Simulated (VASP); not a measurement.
# BaPb3 in VASP: a series of runs

The runs below take BaPb3 through single point, with PBEsol.

All numbers are computed with VASP 6.6.1; they aren't measurements. Logs are shortened: lines on timing, memory, paths and dates and some standing lists are left out, and cuts for length are marked.

## (1) The cell of the first run

Symmetry: Pm-3m, No. 221, cubic system. The conventional cell has a = 5.098 Å, b = 5.098 Å, c = 5.098 Å, α = 90.00°, β = 90.00°, γ = 90.00°. Ba (site symmetry m-3m) has 12 Pb at 3.60 Å within 4.7 Å. Within 4.7 Å of Pb (site symmetry 4/mmm) lie 4 Ba at 3.60 Å and 8 Pb at 3.60 Å.

## (2) Single point, PBEsol (volume scaled by 1.040)

Contents of INCAR:

```
SYSTEM = BaPb3
PREC = Accurate ; ENCUT = 520
EDIFF = 1E-6 ; ISMEAR = 0
SIGMA = 0.05 ; LREAL = .FALSE.
LASPH = .TRUE. ; NELM = 80
ALGO = Normal ; ISIF = 2
LWAVE = .FALSE. ; LCHARG = .FALSE.
GGA = PS ; NBANDS = 34
```

Contents of KPOINTS:

```
Automatic mesh
0
G
  6 6 6
  0 0 0
```

Contents of POSCAR:

```
BaPb3
1.0
    5.0977287611      0.0000000000      0.0000000000
    0.0000000000      5.0977287611      0.0000000000
    0.0000000000      0.0000000000      5.0977287611
Ba Pb
1 3
Direct
    0.0000000000      0.0000000000      0.0000000000
    0.0000000000      0.5000000000      0.5000000000
    0.5000000000      0.5000000000      0.0000000000
    0.5000000000      0.0000000000      0.5000000000
```

Potentials or basis: VASP PAW PBE potentials, release 64 (Ba_sv, Pb_d).

Launch:

```console
$ cat potpaw_PBE.64/Ba_sv/POTCAR potpaw_PBE.64/Pb_d/POTCAR > POTCAR
$ mpirun -np 1 vasp_std > vasp.out
```

OUTCAR:

```text
SYSTEM = BaPb3
   PREC = Accurate
   ENCUT = 520
   EDIFF = 1E-6
   ISMEAR = 0
   LREAL = .FALSE.
   LASPH = .TRUE.
   NELM = 80
   ISIF = 2
   GGA = PS

 ion  position               nearest neighbor table
   1  0.000  0.000  0.000-   2 3.60   3 3.60   4 3.60   2 3.60   4 3.60   2 3.60   3 3.60   2 3.60
                             3 3.60   4 3.60   4 3.60   3 3.60
   2  0.000  0.500  0.500-   1 3.60   3 3.60   4 3.60   1 3.60   3 3.60   1 3.60   4 3.60   1 3.60
                             3 3.60   4 3.60   3 3.60   4 3.60
   3  0.500  0.500  0.000-   1 3.60   2 3.60   4 3.60   2 3.60   4 3.60   1 3.60   4 3.60   4 3.60
                             1 3.60   2 3.60   2 3.60   1 3.60
   4  0.500  0.000  0.500-   1 3.60   2 3.60   3 3.60   1 3.60   3 3.60   2 3.60   3 3.60   3 3.60
                             1 3.60   2 3.60   1 3.60   2 3.60

  LATTYP: Found a simple cubic cell.
 ALAT       =     5.0977287611

  Lattice vectors:

 A1 = (   5.0977287611,   0.0000000000,   0.0000000000)
 A2 = (   0.0000000000,   5.0977287611,   0.0000000000)
 A3 = (   0.0000000000,   0.0000000000,   5.0977287611)

Analysis of symmetry for initial positions (statically):
=====================================================================
 Subroutine PRICEL returns:
 Original cell was already a primitive cell.

 Routine SETGRP: Setting up the symmetry group for a
 simple cubic supercell.

 Subroutine GETGRP returns: Found 48 space group operations
 (whereof 48 operations were pure point group operations)
 out of a pool of 48 trial point group operations.

The static configuration has the point symmetry O_h .

Analysis of symmetry for dynamics (positions and initial velocities):
=====================================================================
 Subroutine PRICEL returns:
 Original cell was already a primitive cell.

 Routine SETGRP: Setting up the symmetry group for a
 simple cubic supercell.

 Subroutine GETGRP returns: Found 48 space group operations
 (whereof 48 operations were pure point group operations)
 out of a pool of 48 trial point group operations.

The dynamic configuration has the point symmetry O_h .

 Subroutine INISYM returns: Found 48 space group operations
 (whereof 48 operations are pure point group operations),
 and found     1 'primitive' translations

----------------------------------------------------------------------------------------

                                     Primitive cell

  volume of cell :     132.4739

  direct lattice vectors                    reciprocal lattice vectors
     5.097728761  0.000000000  0.000000000     0.196165792  0.000000000  0.000000000
     0.000000000  5.097728761  0.000000000     0.000000000  0.196165792  0.000000000
     0.000000000  0.000000000  5.097728761     0.000000000  0.000000000  0.196165792

  length of vectors
     5.097728761  5.097728761  5.097728761     0.196165792  0.196165792  0.196165792

  position of ions in fractional coordinates (direct lattice)
     0.000000000  0.000000000  0.000000000
     0.000000000  0.500000000  0.500000000
     0.500000000  0.500000000  0.000000000
     0.500000000  0.000000000  0.500000000

  ion indices of the primitive-cell ions
   primitive index   ion index
                 1           1
                 2           2
                 3           3
                 4           4

----------------------------------------------------------------------------------------

 KPOINTS: Automatic mesh

Automatic generation of k-mesh.
 Grid dimensions read from file:
 generate k-points for:    6    6    6

 Generating k-lattice:

  Cartesian coordinates                     Fractional coordinates (reciprocal lattice)
     0.032694299  0.000000000  0.000000000     0.166666667  0.000000000  0.000000000
     0.000000000  0.032694299  0.000000000     0.000000000  0.166666667  0.000000000
     0.000000000  0.000000000  0.032694299     0.000000000  0.000000000  0.166666667

  Length of vectors
     0.032694299  0.032694299  0.032694299

  Shift w.r.t. Gamma in fractional coordinates (k-lattice)
     0.000000000  0.000000000  0.000000000

 Subroutine IBZKPT returns following result:
 ===========================================

 Found     20 irreducible k-points:

 Following reciprocal coordinates:
            Coordinates               Weight
  0.000000  0.000000  0.000000      1.000000
  0.166667  0.000000  0.000000      6.000000
  0.333333  0.000000  0.000000      6.000000
  0.500000  0.000000  0.000000      3.000000
  0.166667  0.166667  0.000000     12.000000
  0.333333  0.166667  0.000000     24.000000
[... 12 lines left out ...]
  0.500000  0.500000  0.333333      6.000000
  0.500000  0.500000  0.500000      1.000000
   k-points           NKPTS =     20   k-points in BZ     NKDIM =     20   number of bands    NBANDS=     34
   number of dos      NEDOS =    301   number of ions     NIONS =      4
   total plane-waves  NPLWV =  64000
   dimension x,y,z NGX =    40 NGY =   40 NGZ =   40
   dimension x,y,z NGXF=    80 NGYF=   80 NGZF=   80
   ions per type =               1   3
   NGX,Y,Z   is equivalent  to a cutoff of  13.04, 13.04, 13.04 a.u.
   NGXF,Y,Z  is equivalent  to a cutoff of  26.09, 26.09, 26.09 a.u.
 SYSTEM =  BaPb3
   PREC   = accura    normal or accurate (medium, high low for compatibility)
   ISTART =      0    job   : 0-new  1-cont  2-samecut
   ICHARG =      2    charge: 1-file 2-atom 10-const
   ISPIN  =      1    spin polarized calculation?
   LNONCOLLINEAR =      F non collinear calculations
   LSORBIT =      F    spin-orbit coupling
   LASPH  =      T    aspherical Exc in radial PAW
   ENCUT  =  520.0 eV  38.22 Ry    6.18 a.u.   9.48  9.48  9.48*2*pi/ulx,y,z
   NELM   =     80;   NELMIN=  2; NELMDL= -5     # of ELM steps
   EDIFF  = 0.1E-05   stopping-criterion for ELM
   LREAL  =      F    real-space projection
   EDIFFG = 0.1E-04   stopping-criterion for IOM
   NSW    =      0    number of steps for IOM
   IBRION =     -1    ionic relax: 0-MD 1-quasi-New 2-CG
   NFREE  =      0    steps in history (QN), initial steepest desc. (CG)
   ISIF   =      2    stress and relaxation
   ISYM   =      2    0-nonsym 1-usesym 2-fastsym
   POTIM  = 0.5000    time-step for ionic-motion
   TEBEG  =    0.0;   TEEND  =   0.0 temperature during run
   PSTRESS=    0.0 pullay stress
   NELECT =      52.0000    total number of electrons
   NUPDOWN=      -1.0000    fix difference up-down
   EMIN   =  10.00;   EMAX   =-10.00  energy-range for DOS
   EFERMI =   0.00;   METHOD = LEGACY
   ISMEAR =     0;   SIGMA  =   0.05  broadening in eV -4-tet -1-fermi 0-gaus
   EFERMI_NEDOS =   21; number of points for ismear=-14 and -15
   IALGO  =     38    algorithm
   IMIX   =      4    mixing-type and parameters
     AMIX     =   0.40;   BMIX     =  1.00
     AMIX_MAG =   1.60;   BMIX_MAG =  1.00
  volume/ion in A,a.u.               =      33.12       223.49
  Fermi-wavevector in a.u.,A,eV,Ry     =   1.198669  2.265156 19.548946  1.436807
  Thomas-Fermi vector in A             =   2.334552
   LORBIT       =      0    0 simple, 1 ext, 2 COOP (PROOUT), +10 PAW based schemes
   GGA     = PS    functional components
   LHFCALC =     F    Hartree Fock is set to
   AEXX    =    0.0000 exact exchange contribution
   IVDW    =     0    specifies the selected vdW correction
   LEPSILON=     F    determine dielectric tensor
   LRPA    =     F    only Hartree local field effects (RPA)
 non-spin polarized calculation
 Gauss-broadening in eV      SIGMA  =   0.05
  energy-cutoff  :      520.00
  volume of cell :      132.47
 maximum number of plane-waves:      3596
 NGX is ok and might be reduce to    40
   NGX = 19   NGY = 19   NGZ = 19

 number of electron      52.0000011 magnetization

 Free energy of the ion-electron system (eV)
  ---------------------------------------------------
  ext. energy  EPLUGINS =         0.00000000
  ---------------------------------------------------
  free energy    TOTEN  =       -15.69153608 eV

  energy without entropy =      -15.69096515  energy(sigma->0) =      -15.69125062

 E-fermi :   5.4527     XC(G=0):  -9.9144

 val. band max:        5.4256231556   @ k =   0.5000   0.0000   0.0000
 cond. band min:       5.6950283983   @ k =   0.5000   0.1667   0.0000
 fundamental gap:      0.2694052427
 Fermi energy:         5.4526598713

 k-point     1 :       0.0000    0.0000    0.0000
  band No.  band energies     occupation
      1     -22.1139      2.00000
      2     -11.2954      2.00000
      3     -11.2954      2.00000
      4     -11.2954      2.00000
      5     -11.2752      2.00000
      6     -11.1844      2.00000
[... 26 lines left out ...]
     33       8.4369      0.00000
     34       8.5480      0.00000

 k-point     2 :       0.1667    0.0000    0.0000
  band No.  band energies     occupation
      1     -22.1127      2.00000
      2     -11.2920      2.00000
      3     -11.2775      2.00000
      4     -11.2775      2.00000
      5     -11.2655      2.00000
      6     -11.1831      2.00000
[... 26 lines left out ...]
     33       9.4635      0.00000
     34       9.4745      0.00000

 k-point     3 :       0.3333    0.0000    0.0000
  band No.  band energies     occupation
      1     -22.1104      2.00000
      2     -11.2845      2.00000
      3     -11.2430      2.00000
      4     -11.2300      2.00000
      5     -11.2300      2.00000
      6     -11.1785      2.00000
[... 26 lines left out ...]
     33       8.9122      0.00000
     34      10.5922      0.00000

 k-point     4 :       0.5000    0.0000    0.0000
  band No.  band energies     occupation
      1     -22.1092      2.00000
      2     -11.2805      2.00000
      3     -11.2292      2.00000
      4     -11.1917      2.00000
      5     -11.1917      2.00000
      6     -11.1713      2.00000
[... 26 lines left out ...]
     33       9.1248      0.00000
     34      11.5764      0.00000

 k-point     5 :       0.1667    0.1667    0.0000
  band No.  band energies     occupation
      1     -22.1116      2.00000
      2     -11.2801      2.00000
      3     -11.2678      2.00000
      4     -11.2669      2.00000
      5     -11.2539      2.00000
      6     -11.1769      2.00000
[... 473 lines left out ...]
 k-point    18 :       0.5000    0.3333    0.3333
  band No.  band energies     occupation
      1     -22.1049      2.00000
      2     -11.2273      2.00000
      3     -11.2191      2.00000
      4     -11.2060      2.00000
      5     -11.2014      2.00000
      6     -11.1977      2.00000
[... 26 lines left out ...]
     33       9.8831      0.00000
     34       9.9948      0.00000

 k-point    19 :       0.5000    0.5000    0.3333
  band No.  band energies     occupation
      1     -22.1044      2.00000
      2     -11.2177      2.00000
      3     -11.2165      2.00000
      4     -11.2165      2.00000
      5     -11.2145      2.00000
      6     -11.1953      2.00000
[... 26 lines left out ...]
     33      10.0890      0.00000
     34      10.6792      0.00000

 k-point    20 :       0.5000    0.5000    0.5000
  band No.  band energies     occupation
      1     -22.1039      2.00000
      2     -11.2226      2.00000
      3     -11.2226      2.00000
      4     -11.2226      2.00000
      5     -11.2162      2.00000
      6     -11.2007      2.00000
[... 26 lines left out ...]
     33      10.4735      0.00000
     34      10.4765      0.00000

------------------------ aborting loop because EDIFF is reached ----------------------------------------

  FORCE on cell =-STRESS in cart. coord.  units (eV):
  Direction    XX          YY          ZZ          XY          YZ          ZX
  --------------------------------------------------------------------------------------
  -------------------------------------------------------------------------------------
  Total       -1.0442618     -1.0442618     -1.0442618     -0.0000000     -0.0000000      0.0000000
  in kB      -12.6296065    -12.6296065    -12.6296065     -0.0000000     -0.0000000      0.0000000
  external PRESSURE =     -12.6296065 kB  Pullay stress =       0.0000000 kB

 VOLUME and BASIS-vectors are now :
 -----------------------------------------------------------------------------
  energy-cutoff  :      520.00
  volume of cell :      132.47
      direct lattice vectors                 reciprocal lattice vectors
     5.097728761  0.000000000  0.000000000     0.196165792  0.000000000  0.000000000
     0.000000000  5.097728761  0.000000000     0.000000000  0.196165792  0.000000000
     0.000000000  0.000000000  5.097728761     0.000000000  0.000000000  0.196165792

 POSITION                                       TOTAL-FORCE (eV/Angst)
 -----------------------------------------------------------------------------------
      0.00000      0.00000      0.00000         0.000000      0.000000      0.000000
      0.00000      2.54886      2.54886         0.000000      0.000000      0.000000
      2.54886      2.54886      0.00000         0.000000      0.000000      0.000000
      2.54886      0.00000      2.54886         0.000000      0.000000      0.000000
 -----------------------------------------------------------------------------------
    total drift:                               -0.000000     -0.000000     -0.000000

  FREE ENERGIE OF THE ION-ELECTRON SYSTEM (eV)
  ---------------------------------------------------
  free  energy   TOTEN  =       -15.6915360825 eV

  energy  without entropy=      -15.6909651492  energy(sigma->0) =      -15.69125062
```

It took 52 s on 1 thread of AMD EPYC 7R13 (Zen 3), shared host; peak memory 0.24 GiB.

Results:

```yaml
Free_energy: -15.6915 eV
Pressure: -1.3 GPa
Band_gap_on_the_k_mesh: zero (band 26 reaches 7.30 eV, above the bottom of band 27 at 5.17 eV)
```

Caveat: the cell differs from its parent crystal (volume scaled by 1.040); the PAW data sets were made with another functional, which shifts forces and pressure a little; spin-orbit coupling is left out, which moves the levels of the heavy elements.

## (3) Single point, PBEsol

This run uses another cell than the first one, of 32.48 Å³/atom, 0.981 times its volume.

Contents of INCAR:

```
SYSTEM = BaPb3
PREC = Accurate ; ENCUT = 520
EDIFF = 1E-6 ; ISMEAR = 0
SIGMA = 0.05 ; LREAL = .False.
LASPH = .True. ; NELM = 100
ALGO = Fast ; ISIF = 2
LWAVE = .False. ; LCHARG = .True.
GGA = PS ; LELF = .True.
LVHAR = .True. ; NBANDS = 34
```

Contents of KPOINTS:

```
Automatic mesh
0
Gamma
  6 6 6
  0 0 0
```

Contents of POSCAR:

```
BaPb3
1.0
    5.1321473370      0.0000000000      0.0000000000
    0.0000000000      5.0315169971      0.0000000000
    0.0000000000      0.0000000000      5.0315169971
Ba Pb
1 3
Direct
    0.0000000000      0.0000000000      0.0000000000
    0.0000000000      0.5000000000      0.5000000000
    0.5000000000      0.5000000000      0.0000000000
    0.5000000000      0.0000000000      0.5000000000
```

Potentials or basis: VASP PAW PBE potentials, release 64 (Ba_sv, Pb_d).

Launch:

```console
$ cat potpaw_PBE.64/Ba_sv/POTCAR potpaw_PBE.64/Pb_d/POTCAR > POTCAR
$ mpirun -np 1 vasp_std > vasp.out
```

Run time: 2.3 min. Hardware: 1 thread of AMD EPYC 7R13 (Zen 3), shared host; peak memory 0.3 GiB.

Results (log left out):

```yaml
Free_energy: -15.7004 eV
Pressure: -0.5 GPa
Band_gap_on_the_k_mesh: zero (band 26 reaches 7.48 eV, above the bottom of band 27 at 5.32 eV)
```

Stress tensor (GPa, compression positive):
```
-1.14  0.00  0.00
 0.00 -0.25  0.00
 0.00  0.00 -0.25
```

Levels at points of the mesh, in eV from the Fermi level:
```csv
k point,band 24,band 25,band 26,band 27,band 28,band 29
"(0.00, 0.00, 0.00)",-1.79,-1.79,1.81,1.83,1.83,2.32
"(0.50, 0.00, 0.00)",-1.76,-0.93,-0.05,0.68,0.68,1.08
"(0.00, 0.50, 0.00)",-1.74,-1.01,-0.01,0.59,0.69,1.08
"(0.50, 0.50, 0.00)",-0.90,-0.64,-0.56,0.57,0.85,0.85
"(0.00, 0.50, 0.50)",-1.09,-0.68,-0.68,0.46,0.78,0.78
"(0.50, 0.50, 0.50)",-1.96,-1.86,-1.86,3.39,4.24,4.34
```

Caveat: the PAW data sets were made with another functional, which shifts forces and pressure a little; spin-orbit coupling is left out, which moves the levels of the heavy elements.
